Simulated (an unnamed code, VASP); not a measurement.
**AgW (Ag-W stack, (111) layers): VASP beside the unnamed code**

Aim: how closely do two programs agree when they are given the same cell, functional and k mesh? The structure shown is the end of the unnamed-code relaxation below.

Program: the unnamed code. Level of theory: plane waves, with VASP 6.6.1 beside it; LDA. Results are calculated unless marked as measured.

### Step 1. The structure

The cell holds 2 atoms: 1 Ag and 1 W. Its edges and angles: a = 2.686 Å, b = 2.686 Å, c = 28.397 Å, α = 90.0°, β = 90.0°, γ = 120.0°. It derives from AgW. Vacuum lies along c. The height across the vacuum is the one that the program set for its solve, not the one typed.

### Step 2. The unnamed code: relaxation, LDA

The unnamed code runs on its PAW soft_1 files.

This run makes the geometry at which the two programs are then compared.

input.yaml reads:

```yaml
crystal:
  lattice:
    - [2.81524, 0.0, 0.0]
    - [-1.40762, 2.43807, 0.0]
    - [0.0, 0.0, 13.29863]
  atoms:
    - { symbol: Ag, position: [0.0, 0.0, 0.41357632] }
    - { symbol: W, position: [0.33333333, 0.66666667, 0.58642368] }
  periodic: [true, true, false]
kpoints:
  mp_grid: { grid: [12, 12, 1] }
hamiltonian:
  xc: lda
  pseudopotentials: { kind: paw, paw: { folder: soft_1 }, xc_functional: pbe }
scf:
  occupations: { method: gaussian, width: 0.1 }
output:
  forces: true
  stress: true
  eigenvalues: true
relax:
  adjacent_minimum: "off"
  f_tol: 0.005
  max_steps: 80
  cell: { stress_2d_tol: 0.02 }
```

Launch:

```bash
> dft run input.yaml --threads 4 --pin off --max-ram 12288MiB --backend cpu --events-out ev --progress --plain --runs-dir out
```

Numbers of over 12 decimals in the logs are rounded to 6 here.

The log of the run:

```text
Warning: crystal.periodic: the lattice vector that does not repeat stood 0.000° off the slab's normal, 13.299 Å along it as the deck builds it. The run solves the slab on a vector along the normal, 28.397 Å long, with every atom where it was (on the deck's vector they left 11.00 Å outside them, and the widest stretch free of ions among them is 2.30 Å). A fractional position that the run reports is one of the run's ce [...]
crystal.periodic: the lattice vector that does not repeat stood 0.000° off the slab's normal, 13.299 Å along it as the deck builds it. The run solves the slab on a vector along the normal, 28.397 Å long, with every atom where it was (on the deck's vector they left 11.00 Å outside them, and the widest stretch free of ions among them is 2.30 Å). A fractional position that the run reports is one of the run's cell, which [...]
Engine: dft, x86_64-unknown-linux-gnu
Pseudopotentials: kind: paw
Pseudopotential: Ag, paw, valence charge 19, recommended cutoff 420 eV (normal), soft_1/Ag.paw
Pseudopotential: W, paw, valence charge 14, recommended cutoff 420 eV (normal), soft_1/W.paw
Functional definition: SPW92
  exchange = slater_x
  correlation = pw_c
Crystal: 2 atoms, lattice volume = 194.912 Å³
Basis set: ecut = 420 eV, 3875 PW (Γ)
Bands: 21, of which v1, the nominal top of the filled ones, is band 17 counted from 1 (16 counted from 0)
Symmetry: 6 space group operations
Space group: P3m1 (ITA 156), of the structure as read, at distance tolerance 5.8e-5 Å
k-points: 19 of 144 (time reversal used)
Non-local potential: Ag, projectors of the file, l = 0: 3, l = 1: 2, l = 2: 2, l = 3: 1
Non-local potential: W, projectors of the file, l = 0: 3, l = 1: 2, l = 2: 2, l = 3: 1
PAW form: soft (Blöchl's): semilocal exchange-correlation on the pseudo side does not see the compensation charge
PAW frozen core: Ag, regenerated for the run's functional, and the local potential with it (the file was generated under x = pbe(κ = 0.804, μ = 0.219515), c = pbe(β = 0.066725))
PAW frozen core: W, regenerated for the run's functional, and the local potential with it (the file was generated under x = pbe(κ = 0.804, μ = 0.219515), c = pbe(β = 0.066725))
PAW one-centre angular grid: Ag, 590 points (default); XC on 64 Gauss nodes
PAW one-centre angular grid: W, 590 points (default); XC on 64 Gauss nodes
Initial density: superposition of atomic densities (neutral atoms: chi_scale 0, normalization atom)
Initial wavefunctions: pseudopotential atomic-orbital guess
Functional: x = slater, c = lda
SCF iter   1: F=—  HF=-17587.830770 eV  |F-HF|=—  |Δ(HF+E_count)|=         —  Δρ=5.15e-2  dr2=2.32e1  ethr=3.10e-3  ⟨swp⟩=13.8  Hψ=3393  notcnv=0
preconditioner: auto → LDOS  [metal: Δε(μ)=0.033 eV  Ē_g=6.006 eV  σ=0.100 eV  W_gap=0.18  n_scr=18 (ndim 8)  ℏωp=11.0 eV  f_vac=0.761  D(μ)=2.39/eV (n_scr^D=12)  β→1.0]
SCF iter   2: F=—  HF=-17586.544670 eV  |F-HF|=—  |Δ(HF+E_count)|=    1.29e0  Δρ=2.47e-2  dr2=4.03e0  ethr=3.10e-3  ⟨swp⟩=4.0  Hψ=1258  notcnv=0  defer=4
[...]
preconditioner: auto → LDOS  [metal: Δε(μ)=0.047 eV  Ē_g=7.360 eV  σ=0.100 eV  W_gap=0.26  n_scr=18 (ndim 8)  ℏωp=11.5 eV  f_vac=0.764  D(μ)=4.02/eV (n_scr^D=18)  β→1.0]
SCF iter   2: F=—  HF=-17586.172636 eV  |F-HF|=—  |Δ(HF+E_count)|=   2.54e-3  Δρ=2.01e-3  dr2=3.02e-2  ethr=1.26e-4  ⟨swp⟩=2.7  Hψ=697  notcnv=0
SCF iter   3: F=—  HF=-17586.170927 eV  |F-HF|=—  |Δ(HF+E_count)|=   1.71e-3  Δρ=9.79e-4  dr2=7.09e-3  ethr=9.16e-5  ⟨swp⟩=3.3  Hψ=711  notcnv=0
SCF iter   4: F=—  HF=-17586.170556 eV  |F-HF|=—  |Δ(HF+E_count)|=   3.70e-4  Δρ=3.92e-4  dr2=2.17e-3  ethr=2.15e-5  ⟨swp⟩=2.9  Hψ=642  notcnv=0
SCF iter   5: F=—  HF=-17586.170423 eV  |F-HF|=—  |Δ(HF+E_count)|=   1.34e-4  Δρ=1.31e-4  dr2=1.98e-4  ethr=6.58e-6  ⟨swp⟩=2.3  Hψ=558  notcnv=0
SCF iter   6: F=—  HF=-17586.170488 eV  |F-HF|=—  |Δ(HF+E_count)|=   6.54e-5  Δρ=7.26e-5  dr2=2.93e-5  ethr=6.01e-7  ⟨swp⟩=3.2  Hψ=742  notcnv=0
SCF iter   7: F=—  HF=-17586.170490 eV  |F-HF|=—  |Δ(HF+E_count)|=   1.86e-6  Δρ=2.85e-5  dr2=1.36e-6  ethr=8.88e-8  ⟨swp⟩=3.2  Hψ=763  notcnv=0
SCF iter   8: F=-17586.170491 eV  HF=-17586.170491 eV  |F-HF|=4.00e-8  |Δ(HF+E_count)|=   1.19e-6  Δρ=6.21e-6  dr2=9.85e-8  ethr=6.06e-10  ⟨swp⟩=10.6  Hψ=3059  notcnv=0
SCF 3 converged in 8 iterations: F = -17586.170491 eV  dr2 = 9.85e-8
relax step   3: F+E_penalty+E_count = -17586.17049148 eV  Δ(F+E_penalty+E_count) = -1.940e-2 eV  max|allowed force component| = 1.264e-2 eV/Å  Δτ_max = 0.0371 Å  P = -0.313 N/m  Ω = 177.742 Å³  energy of the carried Pulay correction = +9.769e-4 eV  fix = [c, alpha, beta]  reactions: c -0.000 N/m  (8 SCF iters, dr2 threshold 2.00e-7 eV, accepted)
[...]
relax step   4: F+E_penalty+E_count = -17586.17064083 eV  Δ(F+E_penalty+E_count) = -1.493e-4 eV  max|allowed force component| = 1.249e-3 eV/Å  Δτ_max = 0.0003 Å  P = +0.002 N/m  Ω = 177.361 Å³  energy of the carried Pulay correction = +9.996e-4 eV  fix = [c, alpha, beta]  reactions: c +0.000 N/m  (6 SCF iters, dr2 threshold 1.62e-7 eV, accepted)
[...]
relax step   5: F+E_penalty+E_count = -17586.16956921 eV  Δ(F+E_penalty+E_count) = +1.072e-3 eV  max|allowed force component| = 8.855e-4 eV/Å  Δτ_max = 0.0000 Å  P = +0.005 N/m  Ω = 177.361 Å³  fix = [c, alpha, beta]  reactions: c +0.000 N/m  stress off target by 4.59e-3 N/m on what of the cell is left free  SCF on the basis re-selected at this cell (its energy is not comparable with the rows above)  (10 SCF iters)
basis re-selected at this cell: Δ(F+E_penalty+E_count) = +1.072e-3 eV, ΔP = +0.002 N/m vs the last step (what re-selecting the basis moved, of the pressure what is left beyond the Pulay correction that the steps carried, after the strain that the cell walked since its last selection, with what the two solves' SCF thresholds leave and, on support functions, any second-order correction that the steps lacked; it is no measure of the basis error at this ecutwfc). The dense FFT grid was sized anew with the basis: this SCF ran on 18×18×192 points, the steps before it on 20×20×192, so part of this shift can come from that change (see relax.cell in the input reference). [rest of the remark cut]
SCF converged after 10 iterations
Free energy (F): -17586.169569 eV
Harris-Foulkes:  -17586.169569 eV  (|F-HF|=2.55e-11)
Internal energy: -17586.150918 eV  (E = F + TS)
E sigma→0 (E₀):  -17586.160244 eV
Entropy (-TS):   -0.018651 eV (-9.326 meV/atom)
Fermi energy:    -5.258303 eV
--- Per-component energies (eV) ---
  E_band       = -1133.100098
  E_kinetic    = 890.644533
  E_local      = -91886.679997  (includes V_loc(G=0)·N_el)
  E_nonlocal   = 19.924365
  E_hartree    = 45471.837080
  E_xc         = -423.027687
  E_vxc        = -431.400878  (∫ρ·V_xc dr)
  E_paw        = -12147.932725  (= ΣΔE_a)
  E_vpaw       = -669.262841  (= ΣTr[D̂ρ^β])
  E_aug_tail   = 0.000520  (compensation charges beyond the density's cutoff)
  E_ewald      = 40488.074935
  E_core_change = 1.008057  (= ΣΔE_core)
  E_smearing   = -0.018651  (= −TS)
  E_closure    = 0.000000  (closes the sum)
  Σ components = -17586.169569   (vs F -17586.169569, Δ=0.00e0)
--- Forces (eV/Å), atoms counted from 1 ---
  atom   1  Ag     0.00000000     0.00000000     0.00078452
  atom   2  W      0.00000000    -0.00000000    -0.00098656
  max |Σ_I F_I| component: 2.02e-4 eV/Å
--- 2D stress c σ (N/m, compression-positive) ---
        0.004594       0.000000       0.000000
        0.000000       0.004594      -0.000000
        0.000000      -0.000000       0.000000
  P = ½ c Tr σ = 0.0046 N/m
--- Band table (eV; the first three rows and the last of 19) ---
  k-point 0: bands = [... 13 lower, -8.9096, -8.9096, -6.6785, -5.3608, -5.3608, -5.1592, -1.6117, -1.6117]
  k-point 1: bands = [... 13 lower, -9.1741, -8.9398, -6.4128, -5.6589, -5.2104, -5.0590, -1.7127, -1.6709]
  k-point 2: bands = [... 13 lower, -9.0529, -9.0231, -6.2941, -5.9901, -5.2083, -4.1761, -1.9779, -1.4989]
  k-point 18: bands = [... 13 lower, -6.3550, -6.1973, -6.1143, -6.1128, -3.8388, 1.0660, 1.2391, 1.5771]
--- Relaxed structure (4 steps of the walk, 4 accepted, 1 SCFs on fresh bases) ---
  F+E_penalty+E_count = -17586.16956921 eV   max|allowed force component| = 8.855e-4 eV/Å   (the final SCF, on the basis selected at the relaxed cell)
  cell:  # Å, volume = 177.3610 Å³
    - [2.685502, -9.602556050628678e-18, 0]
    - [-1.342751, 2.325713, 0]
    - [0, 0, 28.397266]
  atoms:
    - { symbol: Ag, position: [-1.8503717008154225e-17, -9.251858607474689e-18, 0.192068] }
    - { symbol: W, position: [0.333333, 0.666667, 0.276239] }
```

Wall time 14 s (4 threads of Intel Xeon Platinum 8488C (Sapphire Rapids), shared host); peak memory 0.56 GiB.

### Step 3. VASP: single point, LDA

The same cell, functional (in two slightly different forms), mesh and smearing now go to VASP, with its own data sets.

Lines of VASP's logs that name or quote its potential files are left out.

INCAR reads:

```
  ALGO = Normal
  DIPOL = 0.5 0.5 0.234
  EDIFF = 1E-6
  ENCUT = 520
  IDIPOL = 3
  ISIF = 2
  ISMEAR = 0
  LASPH = True
  LCHARG = True
  LDIPOL = True
  LELF = True
  LREAL = False
  LVACPOTAV = True
  LVHAR = True
  LWAVE = False
  NBANDS = 20
  NELM = 100
  PREC = Accurate
  SIGMA = 0.1
```

POSCAR reads:

```
AgW
1.0
    2.6855021672      0.0000000000      0.0000000000
   -1.3427510836      2.3257130988      0.0000000000
    0.0000000000      0.0000000000     28.3972661742
Ag W
1 1
Direct
    0.0000000000      0.0000000000      0.1920676986
    0.3333333333      0.6666666667      0.2762390010
```

KPOINTS reads:

```
k-points
0
Gamma
  12 12 1
```

PAW data sets: Ag and W_sv (LDA family, release 64).

Launch:

```bash
> mpirun -np 1 vasp_std > vasp.out
```

The log of the run:

```text
[banner, memory and clock lines left out]
POSCAR found type information on POSCAR AgW
 POSCAR found :  2 types and       2 ions
 LDA part: xc-table for (Slater(with rela. corr.)+CA(PZ))
 , standard interpolation
 POSCAR, INCAR and KPOINTS ok, starting setup
 FFT: planning ... GRIDC
 FFT: planning ... GRID_SOFT
 FFT: planning ... GRID
 WAVECAR not read
 entering main loop
N       E                     dE             d eps       ncg     rms          rms(c)
DAV:   1     0.160302168259E+03    0.16030E+03   -0.13265E+04   912   0.985E+02
DAV:   2    -0.104327898981E+02   -0.17073E+03   -0.16523E+03   932   0.254E+02
DAV:   3    -0.165219448622E+02   -0.60892E+01   -0.59789E+01   996   0.480E+01
DAV:   4    -0.166107522352E+02   -0.88807E-01   -0.88416E-01   912   0.611E+00
DAV:   5    -0.166125376001E+02   -0.17854E-02   -0.17850E-02  1020   0.946E-01    0.191E+01
DAV:   6    -0.162784504706E+02    0.33409E+00   -0.18493E+01   876   0.278E+01    0.113E+01
DAV:   7    -0.178527082464E+02   -0.15743E+01   -0.49349E+01  1028   0.283E+01    0.757E+00
DAV:   8    -0.153826323278E+02    0.24701E+01   -0.31422E+01   944   0.341E+01    0.390E+00
DAV:   9    -0.153686515972E+02    0.13981E-01   -0.95468E-01   852   0.634E+00    0.214E+00
DAV:  10    -0.152022109056E+02    0.16644E+00   -0.10087E+00   852   0.492E+00    0.680E-01
DAV:  11    -0.151954443012E+02    0.67666E-02   -0.21223E-02   832   0.873E-01    0.658E-01
DAV:  12    -0.151859161789E+02    0.95281E-02   -0.92176E-03   816   0.602E-01    0.357E-01
DAV:  13    -0.151814523665E+02    0.44638E-02   -0.49021E-03   840   0.463E-01    0.182E-01
DAV:  14    -0.151805130612E+02    0.93931E-03   -0.70137E-03   836   0.516E-01    0.102E-01
[...]
DAV:  18    -0.151806924484E+02   -0.10421E-03   -0.14404E-04   804   0.651E-02    0.295E-02
DAV:  19    -0.151807272842E+02   -0.34836E-04   -0.16710E-05   856   0.259E-02    0.154E-02
DAV:  20    -0.151807686114E+02   -0.41327E-04   -0.40115E-06   684   0.138E-02    0.416E-03
DAV:  21    -0.151807852518E+02   -0.16640E-04   -0.98057E-07   732   0.478E-03    0.234E-03
DAV:  22    -0.151807944355E+02   -0.91837E-05   -0.97392E-07   688   0.519E-03    0.412E-03
DAV:  23    -0.151807986449E+02   -0.42093E-05   -0.12023E-07   668   0.171E-03    0.205E-03
DAV:  24    -0.151808023886E+02   -0.37437E-05   -0.20623E-07   660   0.166E-03    0.104E-03
DAV:  25    -0.151808032707E+02   -0.88210E-06   -0.15388E-08   568   0.725E-04
   1 F= -.15180803E+02 E0= -.15171426E+02  d E =-.187550E-01
[... lines that VASP prints between these steps are left out, but for these:]
|                                                                             |
|           W    W    AA    RRRRR   N    N  II  N    N   GGGG   !!!           |
|           W    W   A  A   R    R  NN   N  II  NN   N  G    G  !!!           |
|           W    W  A    A  R    R  N N  N  II  N N  N  G       !!!           |
|           W WW W  AAAAAA  RRRRR   N  N N  II  N  N N  G  GGG   !            |
|           WW  WW  A    A  R   R   N   NN  II  N   NN  G    G                |
|           W    W  A    A  R    R  N    N  II  N    N   GGGG   !!!           |
|                                                                             |
|     Did not find any points to average over, which means that no vacuum     |
|     field-free region was found. Please increase the size of  your cell     |
|     in the dimension of the dipole correction to obtain accurate            |
|     workfunction values.                                                    |
|                                                                             |
```

(Part 1 of 2 ends here.)

[Lines on the potential files, build, host, timing and source positions are cut from VASP's logs without a mark.]

[Logs are printed without paths, hosts, clocks, repeated set-up lines and the standing remarks that a program may print on its own settings, such as how far it seeks lower states.]

[Hosts, paths, dates, database ids (printed as entryN), source tags and the programs' standing remarks are cut or masked in the printed files.]

[VASP runs that did not converge can be left out without a line of their own.]
